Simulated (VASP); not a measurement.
# NbRu (Fm-3m) in VASP: notebook, part 2 of 2

VASP 6.6.1. The steps go on from the part before.

### 4 Single point, PBE

This run uses another cell than the first one, of 17.51 Å³/atom.

INCAR reads:

```
SYSTEM = NbRu
ALGO = Normal
EDIFF = 1E-6
ENCUT = 500
GGA = PE
GGA_COMPAT = .FALSE.
ISIF = 2
ISMEAR = 0
LASPH = .TRUE.
LCHARG = .TRUE.
LELF = .TRUE.
LREAL = .FALSE.
LVHAR = .TRUE.
LWAVE = .FALSE.
NBANDS = 20
NELM = 120
PREC = Accurate
SIGMA = 0.1
```

KPOINTS reads:

```
k-points
0
G
  7 7 7
  0 0 0
```

POSCAR reads:

```
NbRu
1.0
    0.0000000000      2.5967025740      2.5967025740
    2.5967025740      0.0000000000      2.5967025740
    2.5967025740      2.5967025740      0.0000000000
Nb Ru
1 1
Direct
    0.0000000000      0.0000000000      0.0000000000
    0.5000000000      0.5000000000      0.5000000000
```

Potentials or basis: VASP PAW PBE potentials, release 64 (Nb_sv, Ru_pv).

On the command line:

```bash
$ cat potpaw_PBE.64/Nb_sv/POTCAR potpaw_PBE.64/Ru_pv/POTCAR > POTCAR
$ mpirun -np 1 vasp_std > vasp.out
```

OUTCAR:

```text
SYSTEM = NbRu
   EDIFF = 1E-6
   ENCUT = 500
   GGA = PE
   ISIF = 2
   ISMEAR = 0
   LASPH = .TRUE.
   LREAL = .FALSE.
   NELM = 120
   PREC = Accurate

 ion  position               nearest neighbor table
   1  0.000  0.000  0.000-   2 2.60   2 2.60   2 2.60   2 2.60   2 2.60   2 2.60
   2  0.500  0.500  0.500-   1 2.60   1 2.60   1 2.60   1 2.60   1 2.60   1 2.60

  LATTYP: Found a face centered cubic cell.
 ALAT       =     5.1934051480

  Lattice vectors:

 A1 = (   0.0000000000,   2.5967025740,   2.5967025740)
 A2 = (   2.5967025740,   0.0000000000,   2.5967025740)
 A3 = (   2.5967025740,   2.5967025740,   0.0000000000)

Analysis of symmetry for initial positions (statically):
=====================================================================
 Subroutine PRICEL returns:
 Original cell was already a primitive cell.

 Routine SETGRP: Setting up the symmetry group for a
 face centered cubic supercell.

 Subroutine GETGRP returns: Found 48 space group operations
 (whereof 48 operations were pure point group operations)
 out of a pool of 48 trial point group operations.

The static configuration has the point symmetry O_h .

[... 151 lines left out ...]
  free energy    TOTEN  =       -18.72327089 eV

  energy without entropy =      -18.72077679  energy(sigma->0) =      -18.72202384

 E-fermi :  10.5153     XC(G=0): -12.4928

 val. band max:       10.3605165204   @ k =  -0.4286   0.1429   0.0000
 cond. band min:      10.5170522769   @ k =   0.4286   0.4286   0.0000
 fundamental gap:      0.1565357565
 Fermi energy:        10.5152715321

 k-point     1 :       0.0000    0.0000    0.0000
  band No.  band energies     occupation
      1     -44.6474      2.00000
      2     -31.6523      2.00000
      3     -31.6523      2.00000
      4     -31.6523      2.00000
      5     -20.6189      2.00000
      6     -20.6189      2.00000
[... 449 lines left out ...]
     19      14.9565      0.00000
     20      18.9435      0.00000

------------------------ aborting loop because EDIFF is reached ----------------------------------------

  FORCE on cell =-STRESS in cart. coord.  units (eV):
  Direction    XX          YY          ZZ          XY          YZ          ZX
  --------------------------------------------------------------------------------------
  -------------------------------------------------------------------------------------
  Total       -0.0323087     -0.0323087     -0.0323087      0.0000000      0.0000000      0.0000000
  in kB       -1.4781989     -1.4781989     -1.4781989      0.0000000      0.0000000      0.0000000
  external PRESSURE =      -1.4781989 kB  Pullay stress =       0.0000000 kB

 VOLUME and BASIS-vectors are now :
 -----------------------------------------------------------------------------
  energy-cutoff  :      500.00
  volume of cell :       35.02
      direct lattice vectors                 reciprocal lattice vectors
     0.000000000  2.596702574  2.596702574    -0.192551894  0.192551894  0.192551894
     2.596702574  0.000000000  2.596702574     0.192551894 -0.192551894  0.192551894
     2.596702574  2.596702574  0.000000000     0.192551894  0.192551894 -0.192551894

 POSITION                                       TOTAL-FORCE (eV/Angst)
 -----------------------------------------------------------------------------------
      0.00000      0.00000      0.00000        -0.000000      0.000000      0.000000
      2.59670      2.59670      2.59670         0.000000     -0.000000     -0.000000
 -----------------------------------------------------------------------------------
    total drift:                                0.000000      0.000000      0.000000

  FREE ENERGIE OF THE ION-ELECTRON SYSTEM (eV)
  ---------------------------------------------------
  free  energy   TOTEN  =       -18.7232708947 eV

  energy  without entropy=      -18.7207767890  energy(sigma->0) =      -18.72202384
```

OSZICAR:

```text
N       E                     dE             d eps       ncg     rms          rms(c)
DAV:   1     0.280711793761E+03    0.28071E+03   -0.15475E+04   800   0.136E+03
DAV:   2    -0.930415978593E+01   -0.29002E+03   -0.28380E+03   884   0.474E+02
DAV:   3    -0.191917034786E+02   -0.98875E+01   -0.95566E+01  1196   0.814E+01
DAV:   4    -0.197045162148E+02   -0.51281E+00   -0.50992E+00  1120   0.141E+01
DAV:   5    -0.197143180872E+02   -0.98019E-02   -0.97989E-02  1168   0.194E+00    0.101E+01
DAV:   6    -0.191231506574E+02    0.59117E+00   -0.65848E+00  1140   0.152E+01    0.833E+00
DAV:   7    -0.187786285420E+02    0.34452E+00   -0.38637E+00   956   0.112E+01    0.268E+00
DAV:   8    -0.187176438915E+02    0.60985E-01   -0.29313E-01  1140   0.424E+00    0.996E-01
DAV:   9    -0.187234205138E+02   -0.57766E-02   -0.26943E-02  1128   0.131E+00    0.282E-01
DAV:  10    -0.187232816933E+02    0.13882E-03   -0.31957E-03  1188   0.452E-01    0.934E-02
DAV:  11    -0.187233032961E+02   -0.21603E-04   -0.10319E-04  1136   0.118E-01    0.695E-02
DAV:  12    -0.187232710915E+02    0.32205E-04   -0.14710E-04  1232   0.868E-02    0.566E-03
DAV:  13    -0.187232708947E+02    0.19685E-06   -0.41457E-06  1000   0.179E-02
   1 F= -.18723271E+02 E0= -.18722024E+02  d E =-.249411E-02
```

Run time: 18 s. Hardware: 1 thread of Intel Xeon 8481C, shared host; peak memory 0.16 GiB.

Results:

```
Free energy            : -18.7233 eV
Pressure               : -0.1 GPa
Band gap on the k mesh : zero (an odd number of electrons rules out a gap without spin polarisation)
```

Levels at points of the mesh, in eV from the Fermi level:
```tsv
k point	band 10	band 11	band 12	band 13	band 14	band 15	band 16	band 17
(0.00, 0.00, 0.00)	-4.20	-3.75	-3.75	-3.75	3.46	3.46	3.46	5.77
```

### 5 Relaxation of cell and atoms, PBE, target pressure 15 GPa, at which the enthalpy is minimised

This run uses another cell than the first one, of 15.25 Å³/atom.

INCAR reads:

```
SYSTEM = NbRu
PREC     = Accurate       ! precision mode
ENCUT    = 500            ! plane-wave cutoff, eV
EDIFF    = 1E-7           ! SCF threshold, eV
ISMEAR   = 0              ! smearing method
SIGMA    = 0.1            ! smearing width, eV
LREAL    = .False.        ! projectors in reciprocal space
LASPH    = .True.         ! aspherical terms in the spheres
NELM     = 120            ! most SCF steps
ALGO     = Normal         ! electronic algorithm
ISIF     = 3              ! what is computed and relaxed
LWAVE    = .False.        ! write WAVECAR
LCHARG   = .False.        ! write CHGCAR
GGA      = PE             ! functional
IBRION   = 2              ! ionic algorithm
NSW      = 60             ! ionic steps
EDIFFG   = -0.01          ! ionic threshold
PSTRESS  = 150.0        
GGA_COMPAT= .False.      
NELMIN   = 4
```

KPOINTS reads:

```
Automatic mesh
0
Gamma
  7 7 7
  0 0 0
```

POSCAR reads:

```
NbRu
1.0
    0.0000000000      2.4800000000      2.4800000000
    2.4800000000      0.0000000000      2.4800000000
    2.4800000000      2.4800000000      0.0000000000
Nb Ru
1 1
Direct
    0.0000000000      0.0000000000      0.0000000000
    0.5000000000      0.5000000000      0.5000000000
```

On the command line:

```bash
$ cat potpaw_PBE.64/Nb_sv/POTCAR potpaw_PBE.64/Ru_pv/POTCAR > POTCAR
$ mpirun -np 1 vasp_std > vasp.out
```

It took 2.7 min on 1 thread of Intel Xeon 8481C, shared host; peak memory 0.17 GiB.

The run converged. Its results:

| Quantity | Value |
| --- | --- |
| Free energy | -18.6160 eV |
| Relaxed volume | 16.34 Å³/atom |
| Relaxed cell | a = 3.589 Å, b = 3.589 Å, c = 3.589 Å, α = 60.00°, β = 60.00°, γ = 60.00° |
| Space group after relaxing (to 0.1 Å) | Fm-3m (No. 225) |
| Energy change on relaxing (the run minimises the enthalpy) | -166.2 meV/atom |
| Ionic steps | 16 |
| Pressure after relaxing | 15.0 GPa |
| Band gap on the k mesh | zero (an odd number of electrons rules out a gap without spin polarisation) |

The path:
```tsv
step	energy change (eV)	largest force (eV/Å)	pressure (GPa)	volume (Å³)
1	0.0000	0.0000	35.08	30.51
2	-0.1249	0.0000	-18.52	39.75
3	-0.3489	0.0000	13.60	32.87
4	-0.3340	0.0000	14.89	32.70
5	-0.3298	0.0000	15.24	32.65
6	-0.3299	0.0000	15.23	32.65
7	-0.3302	0.0000	15.20	32.66
8	-0.3302	0.0000	15.20	32.66
9	-0.3302	0.0000	15.20	32.66
10	-0.3302	0.0000	15.19	32.66
11	-0.3303	0.0000	15.19	32.66
12	-0.3303	0.0000	15.19	32.66
13	-0.3305	0.0000	15.18	32.66
14	-0.3307	0.0000	15.16	32.66
15	-0.3313	0.0000	15.11	32.67
16	-0.3323	0.0000	15.02	32.68
```

Final structure:
```yaml
crystal:
  lattice:
    - [0.00000, 2.53759, 2.53759]
    - [2.53759, 0.00000, 2.53759]
    - [2.53759, 2.53759, 0.00000]
  atoms:
    - { symbol: Nb, position: [0.00000, 0.00000, 0.00000] }
    - { symbol: Ru, position: [0.50000, 0.50000, 0.50000] }
```

Levels at points of the mesh, in eV from the Fermi level:
| k point | band 11 | band 12 | band 13 | band 14 | band 15 | band 16 |
| --- | --- | --- | --- | --- | --- | --- |
| (0.00, 0.00, 0.00) | -4.20 | -4.20 | -4.20 | 3.76 | 3.76 | 3.76 |

Caveat: the cell is relaxed towards a set pressure, so the run minimises the enthalpy, not the energy.

### 6 Overview

| task | cell | gap on the mesh (eV) | pressure (GPa) |
| --- | --- | --- | --- |
| single point | a = 3.474 Å, angles 60.0°, 2 atoms | none | 45.1 |
| relaxation of cell and atoms | relaxed to 45 GPa from a = 3.507 Å, angles 60.0°, 2 atoms | none | 44.9 |
| single point | a = 3.672 Å, angles 60.0°, 2 atoms | none | -0.1 |
| relaxation of cell and atoms | relaxed to 15 GPa from a = 3.507 Å, angles 60.0°, 2 atoms | none | 15.0 |

Alike in all rows: level PBE; potentials or basis VASP PAW PBE potentials, release 64 (Nb_sv, Ru_pv); no spin polarisation; k mesh 7 × 7 × 7; cutoff (eV) 500; smearing gaussian 0.1 eV.

Caveats: the cell is relaxed towards a set pressure, so the run minimises the enthalpy, not the energy (at least some runs); the cell stands under pressure (at least some runs).

Absolute energies hang on the potentials; compare differences alone.

The gap in the log of VASP goes by the Fermi energy; the results here count the filled bands.